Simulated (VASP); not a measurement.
# SbS (I4/mmm) in VASP: further runs

SbS is run at these levels: PBE; tasks: single point, relaxation of cell and atoms.

Everything below comes from runs of VASP 6.6.1. Logs are shortened: lines on timing, memory, paths and dates and some standing lists are left out, and cuts for length are marked.

### Step 1. The cell of the first run

Symmetry: I4/mmm, No. 139, tetragonal system. The conventional cell has a = 5.276 Å, b = 5.276 Å, c = 4.618 Å, α = 90.00°, β = 90.00°, γ = 90.00°. Sb (site symmetry 4/mmm) has 2 S at 2.31 Å within 3.1 Å. Within 3.1 Å of S (site symmetry 4/mmm) lie 2 Sb at 2.31 Å.

The cell was built from a structure type or drawn by symmetry, and may not be a known phase.

### Step 2. Single point, PBE

File INCAR:

```
PREC     = Accurate       # precision mode
ENCUT    = 520            # plane-wave cutoff, eV
EDIFF    = 1E-7           # SCF threshold, eV
ISMEAR   = 0              # smearing method
SIGMA    = 0.1            # smearing width, eV
LREAL    = False          # projectors in reciprocal space
LASPH    = True           # aspherical terms in the spheres
NELM     = 60             # most SCF steps
ALGO     = Normal         # electronic algorithm
ISIF     = 2              # what is computed and relaxed
LWAVE    = False          # write WAVECAR
LCHARG   = True           # write CHGCAR
GGA      = PE             # functional
LELF     = True           # ELF
LVHAR    = True         
NBANDS   = 12             # bands
```

File KPOINTS:

```
Automatic mesh
0
Gamma
  6 6 6
```

File POSCAR:

```
SbS
1.0
   -2.6381098300      2.6381098300      2.3088055100
    2.6381098300     -2.6381098300      2.3088055100
    2.6381098300      2.6381098300     -2.3088055100
Sb S
1 1
Direct
    0.0000000000      0.0000000000      0.0000000000
    0.5000000000      0.5000000000      0.0000000000
```

Potentials or basis: VASP PAW PBE potentials, release 64 (Sb, S).

On the command line:

```bash
$ cat potpaw_PBE.64/Sb/POTCAR potpaw_PBE.64/S/POTCAR > POTCAR
$ mpirun -np 1 vasp_std > vasp.out
```

OUTCAR:

```text
PREC = Accurate
   ENCUT = 520
   EDIFF = 1E-7
   ISMEAR = 0
   LREAL = False
   LASPH = True
   NELM = 60
   ISIF = 2
   GGA = PE

 ion  position               nearest neighbor table
   1  0.000  0.000  0.000-   2 2.31   2 2.31
   2  0.500  0.500  0.000-   1 2.31   1 2.31

  LATTYP: Found a body centered tetragonal cell.
 ALAT       =     5.2762196600
 C/A-ratio  =     0.8751741431

  Lattice vectors:

 A1 = (  -2.6381098300,   2.6381098300,   2.3088055100)
 A2 = (   2.6381098300,  -2.6381098300,   2.3088055100)
 A3 = (   2.6381098300,   2.6381098300,  -2.3088055100)

Analysis of symmetry for initial positions (statically):
=====================================================================
 Subroutine PRICEL returns:
 Original cell was already a primitive cell.

 Routine SETGRP: Setting up the symmetry group for a
 body centered tetragonal supercell.

 Subroutine GETGRP returns: Found 16 space group operations
 (whereof 16 operations were pure point group operations)
 out of a pool of 16 trial point group operations.

The static configuration has the point symmetry D_4h.

Analysis of symmetry for dynamics (positions and initial velocities):
=====================================================================
 Subroutine PRICEL returns:
 Original cell was already a primitive cell.

 Routine SETGRP: Setting up the symmetry group for a
 body centered tetragonal supercell.

 Subroutine GETGRP returns: Found 16 space group operations
 (whereof 16 operations were pure point group operations)
 out of a pool of 16 trial point group operations.

The dynamic configuration has the point symmetry D_4h.

 Subroutine INISYM returns: Found 16 space group operations
 (whereof 16 operations are pure point group operations),
 and found     1 'primitive' translations

----------------------------------------------------------------------------------------

                                     Primitive cell

  volume of cell :      64.2737

  direct lattice vectors                    reciprocal lattice vectors
    -2.638109830  2.638109830  2.308805510     0.000000000  0.189529638  0.216562200
     2.638109830 -2.638109830  2.308805510     0.189529638  0.000000000  0.216562200
     2.638109830  2.638109830 -2.308805510     0.189529638  0.189529638  0.000000000

  length of vectors
     4.387462801  4.387462801  4.387462801     0.287785806  0.287785806  0.268035384

  position of ions in fractional coordinates (direct lattice)
     0.000000000  0.000000000  0.000000000
     0.500000000  0.500000000  0.000000000

  ion indices of the primitive-cell ions
   primitive index   ion index
                 1           1
                 2           2

----------------------------------------------------------------------------------------

 KPOINTS: Automatic mesh

Automatic generation of k-mesh.
 Grid dimensions read from file:
 generate k-points for:    6    6    6

 Generating k-lattice:

  Cartesian coordinates                     Fractional coordinates (reciprocal lattice)
     0.000000000  0.031588273  0.036093700     0.166666667  0.000000000  0.000000000
     0.031588273  0.000000000  0.036093700     0.000000000  0.166666667  0.000000000
     0.031588273  0.031588273  0.000000000     0.000000000  0.000000000  0.166666667

  Length of vectors
     0.047964301  0.047964301  0.044672564

  Shift w.r.t. Gamma in fractional coordinates (k-lattice)
     0.000000000  0.000000000  0.000000000

 Subroutine IBZKPT returns following result:
 ===========================================

 Found     30 irreducible k-points:

 Following reciprocal coordinates:
            Coordinates               Weight
  0.000000  0.000000  0.000000      1.000000
  0.166667  0.000000 -0.000000      8.000000
  0.333333  0.000000 -0.000000      8.000000
  0.500000  0.000000 -0.000000      4.000000
  0.166667  0.166667  0.000000      8.000000
  0.333333  0.166667  0.000000     16.000000
[... 16 lines left out ...]
 -0.333333 -0.333333  0.166667      8.000000
 -0.166667 -0.333333  0.166667      8.000000
 [... further k-points ...]
   k-points           NKPTS =     30   k-points in BZ     NKDIM =     30   number of bands    NBANDS=     12
   number of dos      NEDOS =    301   number of ions     NIONS =      2
   total plane-waves  NPLWV =  46656
   dimension x,y,z NGX =    36 NGY =   36 NGZ =   36
   dimension x,y,z NGXF=    72 NGYF=   72 NGZF=   72
   ions per type =               1   1
   NGX,Y,Z   is equivalent  to a cutoff of  13.64, 13.64, 13.64 a.u.
   NGXF,Y,Z  is equivalent  to a cutoff of  27.28, 27.28, 27.28 a.u.
 SYSTEM =  unknown system
   PREC   = accura    normal or accurate (medium, high low for compatibility)
   ISTART =      0    job   : 0-new  1-cont  2-samecut
   ICHARG =      2    charge: 1-file 2-atom 10-const
   ISPIN  =      1    spin polarized calculation?
   LNONCOLLINEAR =      F non collinear calculations
   LSORBIT =      F    spin-orbit coupling
   LASPH  =      T    aspherical Exc in radial PAW
   ENCUT  =  520.0 eV  38.22 Ry    6.18 a.u.   8.16  8.16  8.16*2*pi/ulx,y,z
   NELM   =     60;   NELMIN=  2; NELMDL= -5     # of ELM steps
   EDIFF  = 0.1E-06   stopping-criterion for ELM
   LREAL  =      F    real-space projection
   EDIFFG = 0.1E-05   stopping-criterion for IOM
   NSW    =      0    number of steps for IOM
   IBRION =     -1    ionic relax: 0-MD 1-quasi-New 2-CG
   NFREE  =      0    steps in history (QN), initial steepest desc. (CG)
   ISIF   =      2    stress and relaxation
   ISYM   =      2    0-nonsym 1-usesym 2-fastsym
   POTIM  = 0.5000    time-step for ionic-motion
   TEBEG  =    0.0;   TEEND  =   0.0 temperature during run
   PSTRESS=    0.0 pullay stress
   NELECT =      11.0000    total number of electrons
   NUPDOWN=      -1.0000    fix difference up-down
   EMIN   =  10.00;   EMAX   =-10.00  energy-range for DOS
   EFERMI =   0.00;   METHOD = LEGACY
   ISMEAR =     0;   SIGMA  =   0.10  broadening in eV -4-tet -1-fermi 0-gaus
   EFERMI_NEDOS =   21; number of points for ismear=-14 and -15
   IALGO  =     38    algorithm
   IMIX   =      4    mixing-type and parameters
     AMIX     =   0.40;   BMIX     =  1.00
     AMIX_MAG =   1.60;   BMIX_MAG =  1.00
  volume/ion in A,a.u.               =      32.14       216.87
  Fermi-wavevector in a.u.,A,eV,Ry     =   0.908925  1.717619 11.240379  0.826145
  Thomas-Fermi vector in A             =   2.032909
   LORBIT       =      0    0 simple, 1 ext, 2 COOP (PROOUT), +10 PAW based schemes
   GGA     = PE    functional components
   LHFCALC =     F    Hartree Fock is set to
   AEXX    =    0.0000 exact exchange contribution
   IVDW    =     0    specifies the selected vdW correction
   LEPSILON=     F    determine dielectric tensor
   LRPA    =     F    only Hartree local field effects (RPA)
 non-spin polarized calculation
 Gauss-broadening in eV      SIGMA  =   0.10
  energy-cutoff  :      520.00
  volume of cell :       64.27
 maximum number of plane-waves:      1748
 NGX is ok and might be reduce to    36
   NGX = 17   NGY = 17   NGZ = 17

 number of electron      11.0000000 magnetization

 Free energy of the ion-electron system (eV)
  ---------------------------------------------------
  ext. energy  EPLUGINS =         0.00000000
  ---------------------------------------------------
  free energy    TOTEN  =        -6.62872759 eV

  energy without entropy =       -6.62494953  energy(sigma->0) =       -6.62683856

 E-fermi :   3.7902     XC(G=0):  -8.2615

 val. band max:        3.7235531305   @ k =   0.3333   0.1667   0.1667
 cond. band min:       3.8481039110   @ k =  -0.1667   0.5000   0.1667
 fundamental gap:      0.1245507805
 Fermi energy:         3.7902413541

 k-point     1 :       0.0000    0.0000    0.0000
  band No.  band energies     occupation
      1     -10.7681      2.00000
      2      -2.6087      2.00000
      3      -2.2622      2.00000
      4       1.1436      2.00000
      5       1.1436      2.00000
      6       5.2100      0.00000
      7       5.2100      0.00000
      8       7.3286      0.00000
      9       8.9813      0.00000
     10       9.4596      0.00000
     11       9.4596      0.00000
     12      12.9376      0.00000

 k-point     2 :       0.1667    0.0000   -0.0000
  band No.  band energies     occupation
      1     -10.5996      2.00000
      2      -4.4607      2.00000
      3      -0.1190      2.00000
      4       1.1056      2.00000
      5       1.1554      2.00000
      6       4.3275      0.00000
      7       4.4883      0.00000
      8       8.0548      0.00000
      9       9.5788      0.00000
     10      10.5306      0.00000
     11      10.6986      0.00000
     12      11.7891      0.00000

 k-point     3 :       0.3333    0.0000   -0.0000
  band No.  band energies     occupation
      1     -10.1805      2.00000
      2      -5.9956      2.00000
      3       0.8998      2.00000
      4       1.0638      2.00000
      5       2.7353      2.00000
      6       3.1552      2.00000
      7       3.4950      1.99997
      8       8.7052      0.00000
      9      10.4041      0.00000
     10      11.1282      0.00000
     11      11.1614      0.00000
     12      12.8459      0.00000
[... 286 lines left out ...]
 k-point    23 :      -0.3333   -0.3333    0.1667
  band No.  band energies     occupation
      1      -9.9232      2.00000
      2      -6.2128      2.00000
      3      -0.1401      2.00000
      4       0.4219      2.00000
      5       2.3236      2.00000
      6       3.9381      0.03656
      7       4.7532      0.00000
      8       8.2699      0.00000
      9       8.8244      0.00000
     10      11.5757      0.00000
     11      12.5262      0.00000
     12      13.7352      0.00000

 k-point    24 :      -0.1667   -0.3333    0.1667
  band No.  band energies     occupation
      1      -9.9223      2.00000
      2      -6.6090      2.00000
      3       0.7921      2.00000
      4       0.8213      2.00000
      5       3.4470      2.00000
      6       3.6353      1.97154
      7       4.6446      0.00000
      8       6.8453      0.00000
      9       8.8071      0.00000
     10       9.9347      0.00000
     11      10.9546      0.00000
     12      15.1048      0.00000

 [... further k-points ...]
[... 5 lines left out ...]
  --------------------------------------------------------------------------------------
  -------------------------------------------------------------------------------------
  Total        0.1273743      0.1273743     10.3585836      0.0000000     -0.0000000      0.0000000
  in kB        3.1751129      3.1751129    258.2128628      0.0000000     -0.0000000      0.0000000
  external PRESSURE =      88.1876962 kB  Pullay stress =       0.0000000 kB

 VOLUME and BASIS-vectors are now :
 -----------------------------------------------------------------------------
  energy-cutoff  :      520.00
  volume of cell :       64.27
      direct lattice vectors                 reciprocal lattice vectors
    -2.638109830  2.638109830  2.308805510     0.000000000  0.189529638  0.216562200
     2.638109830 -2.638109830  2.308805510     0.189529638  0.000000000  0.216562200
     2.638109830  2.638109830 -2.308805510     0.189529638  0.189529638  0.000000000

 POSITION                                       TOTAL-FORCE (eV/Angst)
 -----------------------------------------------------------------------------------
      0.00000      0.00000      0.00000        -0.000000     -0.000000      0.000000
      0.00000      0.00000      2.30881         0.000000      0.000000     -0.000000
 -----------------------------------------------------------------------------------
    total drift:                                0.000000     -0.000000      0.000000

  FREE ENERGIE OF THE ION-ELECTRON SYSTEM (eV)
  ---------------------------------------------------
  free  energy   TOTEN  =        -6.6287275856 eV

  energy  without entropy=       -6.6249495262  energy(sigma->0) =       -6.62683856
```

Run time: 31 s. Hardware: 1 thread of AMD EPYC 7R43 (Zen 3), shared host; peak memory 0.17 GiB.

What came out:

```yaml
Free_energy: -6.6287 eV
Pressure: 8.8 GPa
Band_gap_on_the_k_mesh: zero (an odd number of electrons rules out a gap without spin polarisation)
```

Caveat: the stress differs along the axes, from 0 to 26 GPa; spin-orbit coupling is left out, which moves the levels of the heavy elements; this functional lacks dispersion, which binds layers or chains, so the pressure and a relaxed spacing across them are unreliable.

[end of part 1 of 2]
